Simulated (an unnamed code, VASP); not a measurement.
# MgO in two plane-wave programs, part 2 of 2

Wanted: the spread between two codes on one cell, functional and k mesh. The cell is taken from a series of runs on this material, whose earlier steps may have relaxed, scaled, displaced or heated it; both programs get it as it stands.

VASP 6.6.1 and the unnamed code.

So far. Step 2 (unnamed code: single point, HSE06): The run ends at a pressure of 4.22 GPa.

## Step 3: VASP: single point, HSE06

Level of this step: HSE06; plane waves and PAW (Mg, O) (VASP).

The same cell, functional, mesh and smearing now go to VASP, with its own data sets.

Lines of VASP's logs that name or quote its potential files are left out.

The run reads the wave functions of an earlier VASP run, which isn't shown here.

File INCAR:

```
SYSTEM = MgO
PREC = Accurate
ENCUT = 520
EDIFF = 1E-06
NELM = 100
ISMEAR = -1
SIGMA = 0.02
LREAL = .FALSE.
ALGO = Normal
LHFCALC = .TRUE.
AEXX = 0.25
GGA = PE
HFSCREEN = 0.208
LASPH = .TRUE.
NBANDS = 18
PRECFOCK = Fast
LORBIT = 11
LWAVE = .FALSE.
LCHARG = .FALSE.
KPAR = 8
ISIF = 2
```

File POSCAR:

```
MgO
1.0
    2.9209272400      0.0000000000      0.0000000000
   -1.4604636200      2.5295971924      0.0000000000
    0.0000000000      0.0000000000      7.3518082609
Mg O
3 3
Direct
    0.0000000000      0.0000000000      0.0000000000
    0.3333333333      0.6666666667      0.3333333333
    0.6666666667      0.3333333333      0.6666666667
    0.0000000000      0.0000000000      0.5000000000
    0.3333333333      0.6666666667      0.8333333333
    0.6666666667      0.3333333333      0.1666666667
```

File KPOINTS:

```
Automatic mesh
0
Gamma
7 7 3
0 0 0
```

PAW data sets: Mg and O (PBE family, release 64).

Started as:

```console
> mpirun -np 8 vasp_std
```

Numbers of over 12 decimals in the logs are rounded to 6 here.

Log:

```text
[banner, memory and clock lines left out]
running    8 mpi-ranks, on    1 nodes
 distrk:  each k-point on    1 cores,    8 groups
 distr:  one band on    1 cores,    1 groups

 POSCAR found type information on POSCAR MgO
 POSCAR found :  2 types and       6 ions
|                                                                             |
|           W    W    AA    RRRRR   N    N  II  N    N   GGGG   !!!           |
|           W    W   A  A   R    R  NN   N  II  NN   N  G    G  !!!           |
|           W    W  A    A  R    R  N N  N  II  N N  N  G       !!!           |
|           W WW W  AAAAAA  RRRRR   N  N N  II  N  N N  G  GGG   !            |
|           WW  WW  A    A  R   R   N   NN  II  N   NN  G    G                |
|           W    W  A    A  R    R  N    N  II  N    N   GGGG   !!!           |
|                                                                             |
|     For optimal performance we recommend to set                             |
|       NCORE = 2 up to number-of-cores-per-socket                            |
|     NCORE specifies how many cores store one orbital (NPAR=cpu/NCORE).      |
|     This setting can greatly improve the performance of VASP for DFT.       |
|     The default, NCORE=1 might be grossly inefficient on modern             |
|     multi-core architectures or massively parallel machines. Do your        |
|     Unfortunately you need to use the default for GW and RPA                |
|     calculations (for HF NCORE is supported but not extensively tested      |
|     yet).                                                                   |
|                                                                             |

 LDA part: xc-table for (Slater+PW92), standard interpolation
 found WAVECAR, reading the header
 POSCAR, INCAR and KPOINTS ok, starting setup
 FFT: planning ... GRIDC
 FFT: planning ... GRID_SOFT
 FFT: planning ... GRID
 reading WAVECAR
 the WAVECAR file was read successfully
 initial charge from wavefunction
 entering main loop
       N       E                     dE             d eps       ncg     rms          rms(c)
DAV:   1    -0.425832105981E+02   -0.42583E+02   -0.64243E-01   720   0.675E+00    0.515E-01
DAV:   2    -0.425888509473E+02   -0.56403E-02   -0.14762E-02   902   0.832E-01    0.330E-01
DAV:   3    -0.425873093331E+02    0.15416E-02   -0.10114E-03   912   0.230E-01    0.208E-01
DAV:   4    -0.425869227470E+02    0.38659E-03   -0.24296E-04   880   0.120E-01    0.132E-01
DAV:   5    -0.425867831095E+02    0.13964E-03   -0.40677E-05   882   0.722E-02    0.769E-02
DAV:   6    -0.425867352070E+02    0.47903E-04   -0.20097E-05   852   0.524E-02    0.434E-02
DAV:   7    -0.425867194126E+02    0.15794E-04   -0.57916E-06   866   0.280E-02    0.252E-02
DAV:   8    -0.425867141942E+02    0.52184E-05   -0.20313E-06   644   0.158E-02    0.151E-02
DAV:   9    -0.425867124232E+02    0.17710E-05   -0.93699E-07   404   0.112E-02    0.903E-03
DAV:  10    -0.425867118703E+02    0.55288E-06   -0.30009E-07   422   0.650E-03
   1 F= -.42586712E+02 E0= -.42586712E+02  d E =-.483774E-12
```

Hardware: 8 MPI ranks of Intel Xeon 6975P-C (Granite Rapids), shared host.

Parts of OUTCAR (step 3):

```text
ion  position               nearest neighbor table
   1  0.000  0.000  0.000-   5 2.08   6 2.08   5 2.08   6 2.08   6 2.08   5 2.08   2 2.97   3 2.97
                             2 2.97   3 2.97   2 2.97   3 2.97
   2  0.333  0.667  0.333-   6 2.08   6 2.08   6 2.08   4 2.08   4 2.08   4 2.08   1 2.97   1 2.97
                             1 2.97   3 2.97   3 2.97   3 2.97
   3  0.667  0.333  0.667-   5 2.08   5 2.08   5 2.08   4 2.08   4 2.08   4 2.08   1 2.97   1 2.97
                             1 2.97   2 2.97   2 2.97   2 2.97
   4  0.000  0.000  0.500-   2 2.08   3 2.08   2 2.08   3 2.08   3 2.08   2 2.08
   5  0.333  0.667  0.833-   3 2.08   3 2.08   3 2.08   1 2.08   1 2.08   1 2.08
   6  0.667  0.333  0.167-   2 2.08   2 2.08   2 2.08   1 2.08   1 2.08   1 2.08

  LATTYP: Found a hexagonal cell.
 ALAT       =     2.9209272400
 C/A-ratio  =     2.5169433049

 Subroutine GETGRP returns: Found 12 space group operations
 (whereof 12 operations were pure point group operations)

The static configuration has the point symmetry D_3d.

 Found     20 irreducible k-points:

   k-points           NKPTS =     20   k-points in BZ     NKDIM =    147   number of bands    NBANDS=     18

   dimension x,y,z NGX =    24 NGY =   24 NGZ =   56
   dimension x,y,z NGXF=    48 NGYF=   48 NGZF=  112

   ENCUT  =  520.0 eV  38.22 Ry    6.18 a.u.   5.43  5.43 13.67*2*pi/ulx,y,z

   NELECT =      24.0000    total number of electrons

 k-points in reciprocal lattice and weights: Automatic mesh
   0.00000000  0.00000000  0.00000000       0.007
   0.14285714 -0.00000000  0.00000000       0.041
   0.28571429  0.00000000  0.00000000       0.041
   0.42857143 -0.00000000  0.00000000       0.041
   0.14285714  0.14285714  0.00000000       0.041
   0.28571429  0.14285714  0.00000000       0.082
   0.42857143  0.14285714  0.00000000       0.041
   0.28571429  0.28571429  0.00000000       0.041
   0.00000000  0.00000000  0.33333333       0.014
[...]
0.42857143  0.14285714  0.33333333       0.082
   0.28571429  0.28571429  0.33333333       0.082

  exchange ACFDT corr.  =         0.00000000  see jH, gK, PRB 81, 115126

 average (electrostatic) potential at core
       1 -30.4383       2 -30.4383       3 -30.4383       4 -63.1937       5 -63.1937
       6 -63.1937

 E-fermi :   2.7245

 k-point     1 :       0.0000    0.0000    0.0000
  band No.  band energies     occupation
    ...
      8       1.7114      2.00000
      9       1.7114      2.00000
     10       2.0292      2.00000
     11       2.2426      2.00000
     12       2.2426      2.00000
     13       8.9320      0.00000
     14      12.0458      0.00000
     15      12.0458      0.00000
     16      16.6259      0.00000
     17      16.6259      0.00000
    ...

 k-point     2 :       0.1429   -0.0000    0.0000
  band No.  band energies     occupation
    ...
      8       1.1567      2.00000
      9       1.4583      2.00000
     10       1.6721      2.00000
     11       1.9037      2.00000
     12       2.0573      2.00000
     13       9.9948      0.00000
     14      12.9231      0.00000
     15      12.9590      0.00000
     16      16.0246      0.00000
     17      16.2865      0.00000
    ...

 k-point     3 :       0.2857    0.0000    0.0000
  band No.  band energies     occupation
    ...
      8       0.4273      2.00000
      9       1.0742      2.00000
     10       1.4419      2.00000
     11       1.5149      2.00000
     12       1.6606      2.00000
     13      11.7766      0.00000
     14      14.0028      0.00000
     15      14.1509      0.00000
     16      14.6016      0.00000
     17      16.3564      0.00000
    ...

  Total        2.3469051      2.3469051     -0.7171741      0.0000000     -0.0000000      0.0000000
  in kB       69.2213120     69.2213120    -21.1528514      0.0000000     -0.0000000      0.0000000
  external PRESSURE =      39.0965909 kB  Pullay stress =       0.0000000 kB

  energy-cutoff  :      520.00
  volume of cell :       54.32
      direct lattice vectors                 reciprocal lattice vectors
     2.920927240  0.000000000  0.000000000     0.342357039  0.197659928  0.000000000
    -1.460463620  2.529597192  0.000000000     0.000000000  0.395319857  0.000000000
     0.000000000  0.000000000  7.351808261     0.000000000  0.000000000  0.136020958

 POSITION                                       TOTAL-FORCE (eV/Angst)
 -----------------------------------------------------------------------------------
      0.00000      0.00000      0.00000        -0.000000      0.000000     -0.000000
     -0.00000      1.68640      2.45060        -0.000000      0.000000     -0.000000
      1.46046      0.84320      4.90121         0.000000     -0.000000      0.000000
      0.00000      0.00000      3.67590         0.000000     -0.000000      0.000000
     -0.00000      1.68640      6.12651         0.000000     -0.000000      0.000000
      1.46046      0.84320      1.22530         0.000000     -0.000000      0.000000
 -----------------------------------------------------------------------------------
    total drift:                                0.000310     -0.001011     -0.000703

  FREE ENERGIE OF THE ION-ELECTRON SYSTEM (eV)
  ---------------------------------------------------
  free  energy   TOTEN  =       -42.5867118703 eV

  energy  without entropy=      -42.5867118703  energy(sigma->0) =      -42.58671187

 total charge
# of ion       s       p       d       tot
------------------------------------------
    1        0.149   0.187   0.084   0.420
    2        0.149   0.187   0.084   0.420
    3        0.149   0.187   0.084   0.420
    4        1.547   3.603   0.000   5.150
    5        1.547   3.603   0.000   5.150
    6        1.547   3.603   0.000   5.150
--------------------------------------------------
tot          5.088  11.371   0.251  16.711

[... 3 further parts left out ...]
```

The run ends at a pressure of 3.91 GPa.

## Step 4: Side by side

Known differences besides the potentials themselves: exact exchange at q = 0 is treated differently, which shows on coarse meshes; VASP keeps PBE cores, the unnamed code makes them for the functional; the data sets hold 48 valence electrons in the unnamed code (on its PAW soft_1 files) and 24 in VASP; the cutoff is 600 eV in the unnamed code and 520 eV in VASP; VASP takes a coarser grid for exact exchange (PRECFOCK = Fast). Total energies have different zeros and are not compared.

The two programs side by side:

```tsv
quantity	unnamed code	VASP	difference
pressure (GPa)	4.22	3.91	+0.31
gap on the k mesh (eV)	6.739	6.689	+0.049
```

A gap on the mesh is an upper bound, since the band edges may lie between its points.

## Step 5: Summary of results

| Item | Value |
| --- | --- |
| difference in gap on the k mesh (single point, HSE06) | 0.049 eV |

**Reading.** The difference in gap on the k mesh is 0.049 eV (single point, HSE06), within the 0.08 eV picked in this series as the mark of a large difference. The data sets hold unlike numbers of valence electrons (48 in the unnamed code and 24 in VASP), so part of the differences may come from the potentials. How closely two codes agree says nothing of how well the functional describes the real material.

[Lines on the potential files, build, host, timing and source positions are cut from VASP's logs without a mark.]

[Logs are printed without paths, hosts, clocks, repeated set-up lines and the standing remarks that a program may print on its own settings, such as how far it seeks lower states.]

[Hosts, paths, dates, database ids (printed as entryN), source tags and the programs' standing remarks are cut or masked in the printed files.]

[VASP runs that did not converge can be left out without a line of their own.]
